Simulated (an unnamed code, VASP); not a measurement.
**PtS2: VASP beside the unnamed code**

Wanted: the spread between two codes on one cell, functional and k mesh. The structure shown is the start of the unnamed-code relaxation below; VASP solves that cell, so the two are compared at the walk's first step.

Main program and level: unnamed code; plane waves, with VASP 6.6.1 beside it; PBEsol.

## (1) The starting structure

The cell holds 3 atoms: 1 Pt and 2 S. Its edges and angles: a = 3.713 Å, b = 3.713 Å, c = 29.504 Å, α = 90.0°, β = 90.0°, γ = 120.0°. Vacuum lies along c.

## (2) the unnamed code: relaxation, PBEsol

The unnamed code runs on its PAW soft_1 files.

The two programs are compared at the cell with which this relaxation starts, whose forces are those of its first step.

input.yaml reads:

```yaml
crystal:
  lattice:
    - [3.7126411194, 0.0, 0.0]
    - [-1.8563205597, 3.2152415245, 0.0]
    - [0.0, 0.0, 29.504]
  atoms:
    - { symbol: Pt, position: [0.0, 0.0, 0.3389370933] }
    - { symbol: S, position: [0.3333333333, 0.6666666667, 0.3774305348] }
    - { symbol: S, position: [0.6666666667, 0.3333333333, 0.3004436518] }
  periodic: [true, true, false]
kpoints:
  mp_grid: { grid: [9, 9, 1] }
hamiltonian:
  xc: pbesol
  pseudopotentials: { kind: paw, paw: { folder: soft_1 }, xc_functional: pbe }
scf:
  occupations: { method: fixed }
output:
  forces: true
  stress: true
  eigenvalues: true
relax:
  adjacent_minimum: "off"
  f_tol: 0.001
  max_steps: 60
```

Launch:

```sh
> dft run input.yaml --threads 4 --pin off --max-ram 16384MiB --backend cpu --events-out ev --progress --plain --runs-dir out
```

Numbers of over 12 decimals in the logs are rounded to 6 here.

The program printed:

```text
Warning: output.stress: scf.convergence.dr2_threshold = 1e-9 eV (the default of a walk held to its f_tol) is looser than the 3e-10 eV advised for a printed stress (1e-10 eV for each atom of the cell: 3). What an SCF threshold leaves in a stress goes as its square root, and in the free energy as the threshold itself, and one threshold admits the most on a small cell: [figures from the program's tests cut] Every solve  [...]
Engine: dft, aarch64-unknown-linux-gnu
Pseudopotentials: kind: paw
Pseudopotential: Pt, paw, valence charge 18, recommended cutoff 420 eV (normal), soft_1/Pt.paw
Pseudopotential: S, paw, valence charge 6, recommended cutoff 420 eV (normal), soft_1/S.paw
Functional definition: PBEsol
  exchange = pbesol_x
  correlation = pbesol_c
Crystal: 3 atoms, lattice volume = 352.190 Å³
Basis set: ecut = 420 eV, 6879 PW (Γ), exchange–correlation on 50×50×400 points (8 copies of the dense FFT grid, shifted against one another)
Bands: 19, of which v1, the nominal top of the filled ones, is band 15 counted from 1 (14 counted from 0)
Symmetry: 12 space group operations
Space group: P-3m1 (ITA 164), of the structure as read, at distance tolerance 7.1e-5 Å
k-points: 12 of 81
Non-local potential: Pt, projectors of the file, l = 0: 3, l = 1: 2, l = 2: 2, l = 3: 1
Non-local potential: S, projectors of the file, l = 0: 2, l = 1: 2, l = 2: 1
PAW form: soft (Blöchl's): semilocal exchange-correlation on the pseudo side does not see the compensation charge
PAW frozen core: Pt, regenerated for the run's functional, and the local potential with it (the file was generated under x = pbe(κ = 0.804, μ = 0.219515), c = pbe(β = 0.066725))
PAW frozen core: S, regenerated for the run's functional, and the local potential with it (the file was generated under x = pbe(κ = 0.804, μ = 0.219515), c = pbe(β = 0.066725))
PAW one-centre angular grid: Pt, 590 points (default); XC on 64 Gauss nodes
PAW one-centre angular grid: S, 110 points (default); XC on 64 Gauss nodes
Initial density: superposition of atomic densities (neutral atoms: chi_scale 0, normalization atom)
Initial wavefunctions: pseudopotential atomic-orbital guess
Functional: x = pbesol(κ = 0.804, μ = 0.123457), c = pbesol(β = 0.046)
SCF iter   1: F=—  HF=-14157.571653 eV  |F-HF|=—  |Δ(HF+E_count)|=         —  Δρ=4.07e-2  dr2=7.18e0  ethr=3.10e-3  ⟨swp⟩=7.8  Hψ=1500  notcnv=0  defer=23
preconditioner: auto → none  [insulator: Δε(μ)=1.687 eV  Ē_g=9.001 eV  n_scr=16 (ndim 8)  ℏωp=9.3 eV  f_vac=0.791  ε∞_Penn≈2.1]
SCF iter   2: F=—  HF=-14158.880541 eV  |F-HF|=—  |Δ(HF+E_count)|=    1.31e0  Δρ=4.34e-2  dr2=1.29e1  ethr=3.10e-3  ⟨swp⟩=5.2  Hψ=892  notcnv=0  defer=24
SCF iter   3: F=—  HF=-14156.364770 eV  |F-HF|=—  |Δ(HF+E_count)|=    2.52e0  Δρ=1.29e-2  dr2=8.38e-1  ethr=3.10e-3  ⟨swp⟩=4.2  Hψ=698  notcnv=0  defer=24
SCF iter   4: F=—  HF=-14156.221135 eV  |F-HF|=—  |Δ(HF+E_count)|=   1.44e-1  Δρ=4.55e-3  dr2=1.15e-1  ethr=2.79e-3  ⟨swp⟩=3.7  Hψ=552  notcnv=0  defer=24
SCF iter   5: F=—  HF=-14156.200559 eV  |F-HF|=—  |Δ(HF+E_count)|=   2.06e-2  Δρ=1.74e-3  dr2=1.87e-2  ethr=3.85e-4  ⟨swp⟩=3.3  Hψ=449  notcnv=0  defer=24
SCF iter   6: F=—  HF=-14156.196348 eV  |F-HF|=—  |Δ(HF+E_count)|=   4.21e-3  Δρ=2.59e-4  dr2=3.57e-4  ethr=6.24e-5  ⟨swp⟩=3.3  Hψ=418  notcnv=0  defer=24
SCF iter   7: F=—  HF=-14156.196391 eV  |F-HF|=—  |Δ(HF+E_count)|=   4.28e-5  Δρ=6.66e-5  dr2=9.59e-6  ethr=1.19e-6  ⟨swp⟩=3.7  Hψ=636  notcnv=0  defer=24
SCF iter   8: F=—  HF=-14156.196359 eV  |F-HF|=—  |Δ(HF+E_count)|=   3.17e-5  Δρ=9.55e-6  dr2=2.99e-7  ethr=3.20e-8  ⟨swp⟩=3.8  Hψ=557  notcnv=0  defer=24
SCF iter   9: F=—  HF=-14156.196359 eV  |F-HF|=—  |Δ(HF+E_count)|=   2.17e-8  Δρ=5.69e-6  dr2=1.90e-7  ethr=3.33e-10  ⟨swp⟩=23.2  Hψ=2415  notcnv=0
iter 10 did not close the SCF: its close was put off until two iterations running show no level that it waits for move by more than its bar (scf_convergence_deferred on its scf_iter line)
SCF iter  10: F=-14156.196359 eV  HF=-14156.196359 eV  |F-HF|=1.10e-8  |Δ(HF+E_count)|=   3.44e-8  Δρ=1.74e-6  dr2=1.24e-8  ethr=3.33e-10  ⟨swp⟩=5.2  Hψ=1047  notcnv=0
SCF iter  11: F=-14156.196359 eV  HF=-14156.196359 eV  |F-HF|=5.28e-11  |Δ(HF+E_count)|=   2.66e-9  Δρ=1.34e-7  dr2=8.21e-11  ethr=4.14e-11  ⟨swp⟩=3.8  Hψ=983  notcnv=0
SCF 1 converged in 11 iterations: F = -14156.196359 eV  dr2 = 8.21e-11
  greatest PAW one-centre occupation: 1.000 electrons in one spin orbital (limit 2), on the Pt atom at site 0 (counted from 0), in its partial waves of l = 0
relax step   1: F+E_penalty+E_count = -14156.19635914 eV  Δ(F+E_penalty+E_count) = +0.000e0 eV  max|allowed force component| = 2.201e-1 eV/Å  Δτ_max = 0.0000 Å  (11 SCF iters, dr2 threshold 1.00e-7 eV, accepted)
[...]
relax step   2: F+E_penalty+E_count = -14156.20002331 eV  Δ(F+E_penalty+E_count) = -3.664e-3 eV  max|allowed force component| = 9.060e-2 eV/Å  Δτ_max = 0.0280 Å  (5 SCF iters, dr2 threshold 3.03e-6 eV, accepted)
[...]
relax step   3: F+E_penalty+E_count = -14156.20075110 eV  Δ(F+E_penalty+E_count) = -7.278e-4 eV  max|allowed force component| = 7.675e-4 eV/Å  Δτ_max = 0.0080 Å  (5 SCF iters, dr2 threshold 5.13e-7 eV, accepted)
[...]
relax step   4: F+E_penalty+E_count = -14156.20075111 eV  Δ(F+E_penalty+E_count) = -1.092e-8 eV  max|allowed force component| = 7.569e-4 eV/Å  Δτ_max = 0.0000 Å  (4 SCF iters, accepted)
SCF converged after 4 iterations
Free energy (F): -14156.200751 eV
Harris-Foulkes:  -14156.200751 eV  (|F-HF|=7.28e-12)
Internal energy: -14156.200751 eV  (E = F + TS)
E sigma→0 (E₀):  -14156.200751 eV
Fermi energy:    -6.270808 eV
--- Per-component energies (eV) ---
  E_band       = -808.260401
  E_kinetic    = 802.200672
  E_local      = -45973.793055  (includes V_loc(G=0)·N_el)
  E_nonlocal   = 275.303587
  E_hartree    = 22429.938636
  E_xc         = -404.798628
  E_vxc        = -433.103727  (∫ρ·V_xc dr)
  E_paw        = -10529.691475  (= ΣΔE_a)
  E_vpaw       = -338.745332  (= ΣTr[D̂ρ^β])
  E_aug_tail   = 0.001123  (compensation charges beyond the density's cutoff)
  E_ewald      = 19244.227460
  E_core_change = 0.410930  (= ΣΔE_core)
  E_smearing   = -0.000000  (= −TS)
  E_closure    = -0.000000  (closes the sum)
  Σ components = -14156.200751   (vs F -14156.200751, Δ=0.00e0)
--- Forces (eV/Å), atoms counted from 1 ---
  atom   1  Pt    -0.00000000    -0.00000000     0.00000000
  atom   2  S     -0.00000000     0.00000000     0.00075695
  atom   3  S      0.00000000    -0.00000000    -0.00075695
  max |Σ_I F_I| component: 4.63e-18 eV/Å
--- 2D stress c σ (N/m, compression-positive) ---
       -4.912901      -0.000000       0.000000
       -0.000000      -4.912901       0.000000
        0.000000       0.000000       0.000000
  P = ½ c Tr σ = -4.9129 N/m
--- Band table (eV; the first three rows and the last of 12) ---
  k-point 0: bands = [... 11 lower, -6.9352, -6.9323, -6.9084, -6.9084, -3.2999, -3.2999, -1.1000, -0.7005]
  k-point 1: bands = [... 11 lower, -7.7563, -6.8789, -6.6850, -6.4614, -3.9434, -3.4886, -0.7134, -0.3079]
  k-point 2: bands = [... 11 lower, -8.3393, -7.0446, -6.6737, -6.2864, -4.7813, -3.6991, -0.3967, 0.1013]
  k-point 11: bands = [... 11 lower, -8.8780, -8.3297, -7.2358, -7.2358, -4.3079, -4.3079, 0.4248, 2.4823]
--- Relaxed structure (4 steps of the walk, 4 accepted, 0 SCFs on fresh bases) ---
  F+E_penalty+E_count = -14156.20075111 eV   max|allowed force component| = 7.569e-4 eV/Å
  cell:  # Å, volume = 352.1904 Å³
    - [3.712641, 0.0, 0.0]
    - [-1.856321, 3.215242, 0.0]
    - [0.0, 0.0, 29.504]
  atoms:
    - { symbol: Pt, position: [0, 0, 0.3389370933] }
    - { symbol: S, position: [0.333333, 0.666667, 0.376754] }
    - { symbol: S, position: [0.666667, 0.333333, 0.301120] }
```

The job ended after 5.6 s (4 threads of Arm Neoverse V2, shared host; peak memory 0.59 GiB).

## (3) VASP: single point, PBEsol, start cell, pair 1

The same cell, functional and mesh now go to VASP, with its own data sets.

Lines of VASP's logs that name or quote its potential files are left out.

INCAR reads:

```
SYSTEM = PtS2
PREC = Accurate
ENCUT = 400
EDIFF = 1E-06
NELM = 120
ISMEAR = 0
SIGMA = 0.01
LREAL = .FALSE.
ALGO = Normal
GGA = PS
NBANDS = 17
LASPH = .TRUE.
LORBIT = 11
LWAVE = .FALSE.
LCHARG = .FALSE.
ISIF = 2
LDIPOL = .TRUE.
IDIPOL = 3
DIPOL = 0.5 0.5 0.339
LVHAR = .TRUE.
GGA_COMPAT = .FALSE.
EFERMI = MIDGAP
NELMDL = -8
KPAR = 2
```

POSCAR reads:

```
PtS2
1.0
    3.7126411194      0.0000000000      0.0000000000
   -1.8563205597      3.2152415245      0.0000000000
    0.0000000000      0.0000000000     29.5040000000
Pt S
1 2
Direct
    0.0000000000      0.0000000000      0.3389370933
    0.3333333333      0.6666666667      0.3774305179
    0.6666666667      0.3333333333      0.3004436687
```

KPOINTS reads:

```
Automatic mesh
0
Gamma
9 9 1
0 0 0
```

PAW data sets: Pt and S (PBE family, release 64).

Launch:

```sh
> mpirun -np 2 vasp_std
```

The program printed:

```text
[banner, memory and clock lines left out]
running    2 mpi-ranks, on    1 nodes
 distrk:  each k-point on    1 cores,    2 groups
 distr:  one band on    1 cores,    1 groups

 POSCAR found type information on POSCAR PtS
 POSCAR found :  2 types and       3 ions
|                                                                             |
|               ----> ADVICE to this user running VASP <----                  |
|                                                                             |
|     You enforced a specific xc type in the INCAR file but a different       |
|     [... a line on the potential file left out ...]
|     I HOPE YOU KNOW WHAT YOU ARE DOING!                                     |
|                                                                             |

 LDA part: xc-table for (Slater+PW92), standard interpolation
 POSCAR, INCAR and KPOINTS ok, starting setup
 FFT: planning ... GRIDC
 FFT: planning ... GRID_SOFT
 FFT: planning ... GRID
 WAVECAR not read
 entering main loop
       N       E                     dE             d eps       ncg     rms          rms(c)
DAV:   1     0.163665181682E+03    0.16367E+03   -0.59683E+03   408   0.729E+02
DAV:   2     0.253093682532E+01   -0.16113E+03   -0.15124E+03   674   0.156E+02
DAV:   3    -0.178031774709E+02   -0.20334E+02   -0.20208E+02   536   0.709E+01
DAV:   4    -0.181413269104E+02   -0.33815E+00   -0.33762E+00   573   0.112E+01
DAV:   5    -0.181488624503E+02   -0.75355E-02   -0.75340E-02   572   0.156E+00
DAV:   6    -0.181491296865E+02   -0.26724E-03   -0.26723E-03   623   0.284E-01
DAV:   7    -0.181491401281E+02   -0.10442E-04   -0.10441E-04   581   0.500E-02
DAV:   8    -0.181491407453E+02   -0.61725E-06   -0.61729E-06   583   0.111E-02    0.159E+01
DAV:   9    -0.170807476819E+02    0.10684E+01   -0.82350E+00   505   0.260E+01    0.107E+01
DAV:  10    -0.168084470370E+02    0.27230E+00   -0.21912E+00   481   0.144E+01    0.426E+00
DAV:  11    -0.167536451790E+02    0.54802E-01   -0.16698E-01   526   0.343E+00    0.972E-01
DAV:  12    -0.167463419911E+02    0.73032E-02   -0.28944E-02   527   0.151E+00    0.266E-01
DAV:  13    -0.167466068039E+02   -0.26481E-03   -0.23518E-03   569   0.327E-01    0.233E-01
DAV:  14    -0.167468672884E+02   -0.26048E-03   -0.74409E-04   519   0.250E-01    0.149E-01
DAV:  15    -0.167468275366E+02    0.39752E-04   -0.28789E-04   532   0.157E-01    0.147E-01
DAV:  16    -0.167467961389E+02    0.31398E-04   -0.51199E-05   598   0.410E-02    0.760E-02
DAV:  17    -0.167467932363E+02    0.29026E-05   -0.56165E-06   555   0.119E-02    0.507E-02
DAV:  18    -0.167467931278E+02    0.10854E-06   -0.25351E-06   446   0.794E-03
   1 F= -.16746793E+02 E0= -.16746793E+02  d E =0.000000E+00
```

Parts of OUTCAR (step 3):

```text
ion  position               nearest neighbor table
   1  0.000  0.000  0.339-   3 2.43   2 2.43   3 2.43   2 2.43   3 2.43   2 2.43
   2  0.333  0.667  0.377-   1 2.43   1 2.43   1 2.43
   3  0.667  0.333  0.300-   1 2.43   1 2.43   1 2.43

  LATTYP: Found a hexagonal cell.
 ALAT       =     3.7126411194
 C/A-ratio  =     7.9469033098

 Subroutine GETGRP returns: Found 12 space group operations
 (whereof  6 operations were pure point group operations)

The static configuration has the point symmetry C_3v.
 The point group associated with its full space group is D_3d.

 Found     12 irreducible k-points:

   k-points           NKPTS =     12   k-points in BZ     NKDIM =     12   number of bands    NBANDS=     17

   dimension x,y,z NGX =    24 NGY =   24 NGZ =  192
   dimension x,y,z NGXF=    48 NGYF=   48 NGZF=  384

   ENCUT  =  400.0 eV  29.40 Ry    5.42 a.u.   6.05  6.05 48.11*2*pi/ulx,y,z

   NELECT =      22.0000    total number of electrons

 k-points in reciprocal lattice and weights: Automatic mesh
   0.00000000  0.00000000  0.00000000       0.012
   0.11111111  0.00000000  0.00000000       0.074
   0.22222222  0.00000000  0.00000000       0.074
   0.33333333  0.00000000  0.00000000       0.074
   0.44444444  0.00000000  0.00000000       0.074
   0.11111111  0.11111111  0.00000000       0.074
   0.22222222  0.11111111  0.00000000       0.148
   0.33333333  0.11111111  0.00000000       0.148
   0.44444444  0.11111111  0.00000000       0.074
   0.22222222  0.22222222  0.00000000       0.074
   0.33333333  0.22222222  0.00000000       0.148
   0.33333333  0.33333333  0.00000000       0.025

 dipolmoment           0.000000      0.000000      0.000003 electrons x Angstroem

 average (electrostatic) potential at core
       1 -78.3878       2 -95.7055       3 -95.7055

 E-fermi :  -3.6476

 k-point     1 :       0.0000    0.0000    0.0000
  band No.  band energies     occupation
    ...
      7      -7.2609      2.00000
      8      -5.0715      2.00000
      9      -5.0068      2.00000
     10      -4.9710      2.00000
     11      -4.9710      2.00000
     12      -1.4454      0.00000
     13      -1.4454      0.00000
     14       0.7810      0.00000
     15       1.2458      0.00000
     16       1.6642      0.00000
    ...

 k-point     2 :       0.1111    0.0000    0.0000
  band No.  band energies     occupation
    ...
      7      -7.3817      2.00000
      8      -5.8435      2.00000
      9      -4.9382      2.00000
     10      -4.7708      2.00000
     11      -4.5627      2.00000
     12      -2.0790      0.00000
     13      -1.6276      0.00000
     14       1.1695      0.00000
     15       1.6244      0.00000
     16       1.9645      0.00000
    ...

 k-point     3 :       0.2222    0.0000    0.0000
  band No.  band energies     occupation
    ...
      7      -7.5812      2.00000
      8      -6.4066      2.00000
      9      -5.0926      2.00000
     10      -4.7623      2.00000
     11      -4.4115      2.00000
     12      -2.8878      0.00000
     13      -1.8343      0.00000
     14       1.5498      0.00000
     15       1.9875      0.00000
     16       2.1981      0.00000
    ...

  Total       -4.2065678     -4.2065678     -0.5203145     -0.0000000      0.0000000     -0.0000000
  in kB      -19.1364338    -19.1364338     -2.3670041     -0.0000000      0.0000000     -0.0000000
  external PRESSURE =     -13.5466239 kB  Pullay stress =       0.0000000 kB

  energy-cutoff  :      400.00
  volume of cell :      352.19
      direct lattice vectors                 reciprocal lattice vectors
     3.712641119  0.000000000  0.000000000     0.269350031  0.155509313  0.000000000
    -1.856320560  3.215241525  0.000000000     0.000000000  0.311018626  0.000000000
     0.000000000  0.000000000 29.504000000     0.000000000  0.000000000  0.033893709

 POSITION                                       TOTAL-FORCE (eV/Angst)
 -----------------------------------------------------------------------------------
      0.00000      0.00000     10.00000         0.000000      0.000000      0.000000
     -0.00000      2.14349     11.13571        -0.000000      0.000000     -0.234350
      1.85632      1.07175      8.86429         0.000000     -0.000000      0.234350
 -----------------------------------------------------------------------------------
    total drift:                               -0.000000      0.000000      0.000029

  FREE ENERGIE OF THE ION-ELECTRON SYSTEM (eV)
  ---------------------------------------------------
  free  energy   TOTEN  =       -16.7467931278 eV

  energy  without entropy=      -16.7467931278  energy(sigma->0) =      -16.74679313

 vacuum level on the upper side and lower side of the slab         1.901         1.901

 total charge
# of ion       s       p       d       tot
------------------------------------------
    1        0.666   0.717   7.937   9.320
    2        1.355   2.229   0.000   3.584
    3        1.355   2.229   0.000   3.584
--------------------------------------------------
tot          3.376   5.174   7.937  16.487

[... 3 further parts left out ...]
```

The run ends at a pressure of -1.35 GPa, with forces up to 0.23 eV/Å.

## (4) Differences

Known differences besides the potentials themselves: fixed occupations in the unnamed code, narrow Gaussian smearing in VASP; the unnamed code cuts the interaction across the vacuum, VASP repeats the sheet with a dipole correction (LDIPOL); the data sets hold 30 valence electrons in the unnamed code (on its PAW soft_1 files) and 22 in VASP; the cutoff is 420 eV in the unnamed code and 400 eV in VASP; the unnamed code makes its cores anew for this functional, VASP keeps those of its PBE data sets. Total energies have different zeros and are not compared.

Forces (eV/Å; atoms numbered as in POSCAR):

| atom | unnamed code x, y, z | VASP x, y, z |
| --- | --- | --- |
| Pt1 | 0.000, 0.000, 0.000 | 0.000, 0.000, 0.000 |
| S2 | 0.000, 0.000, -0.220 | 0.000, 0.000, -0.234 |
| S3 | 0.000, 0.000, 0.220 | 0.000, 0.000, 0.234 |

The forces differ by 6.7 meV/Å r.m.s., which is 6.1 % of the r.m.s. force of 0.110 eV/Å (both taken over all components). Where the cell holds vacuum, a pressure given here is an average over it and none of the material.

## (5) the unnamed code: relaxation, PBEsol

The two programs are compared at the cell with which this relaxation starts, whose forces are those of its first step.

The structure compared here is the start of the unnamed-code relaxation; VASP solves that cell, so the two are compared at the walk's first step.

input.yaml, the sections that differ from step 2:

```yaml
crystal:
  lattice:
    - [3.5358486852, 0.0, 0.0]
    - [-1.7679243426, 2.9702707416, 0.0]
    - [0.0, 0.0, 29.504]
  atoms:
    - { symbol: Pt, position: [0.0, 0.0, 0.3389370933] }
    - { symbol: S, position: [0.3356616208, 0.6713232417, 0.3808917533] }
    - { symbol: S, position: [0.6643383792, 0.3286767583, 0.2969824333] }
  periodic: [true, true, false]
# kpoints, hamiltonian, scf, output, relax: as in step 2
```

Launch:

```sh
> dft run input.yaml --threads 4 --pin off --max-ram 16384MiB --backend cpu --events-out ev --progress --plain --runs-dir out
```

The program printed:

```text
[...]
Crystal: 3 atoms, lattice volume = 309.864 Å³
Basis set: ecut = 420 eV, 6023 PW (Γ), exchange–correlation on 48×48×400 points (8 copies of the dense FFT grid, shifted against one another)
Bands: 19, of which v1, the nominal top of the filled ones, is band 15 counted from 1 (14 counted from 0)
Symmetry: 4 space group operations
[...]
--- Relaxed structure (4 steps of the walk, 4 accepted, 0 SCFs on fresh bases) ---
  F+E_penalty+E_count = -14156.35442549 eV   max|allowed force component| = 1.748e-4 eV/Å
  cell:  # Å, volume = 309.8636 Å³
    - [3.5358486852, 0.0, 0.0]
    - [-1.7679243426, 2.9702707416, 0.0]
    - [0.0, 0.0, 29.504]
  atoms:
    - { symbol: Pt, position: [0.0, 0.0, 0.338937] }
    - { symbol: S, position: [0.336961, 0.673922, 0.381256] }
    - { symbol: S, position: [0.663039, 0.326078, 0.296618] }
[key lines of the parts left out:]
SCF converged after 5 iterations
Free energy (F): -14156.354425 eV
Fermi energy:    -6.307945 eV
P = ½ c Tr σ = 1.7577 N/m
```

Run time: 9.8 s. Hardware: 4 threads of Arm Neoverse V2, shared host; peak memory 0.61 GiB.

[end of part 1 of 2]

[Lines on the potential files, build, host, timing and source positions are cut from VASP's logs without a mark.]

[Logs are printed without paths, hosts, clocks, repeated set-up lines and the standing remarks that a program may print on its own settings, such as how far it seeks lower states.]

[Hosts, paths, dates, database ids (printed as entryN), source tags and the programs' standing remarks are cut or masked in the printed files.]

[VASP runs that did not converge can be left out without a line of their own.]
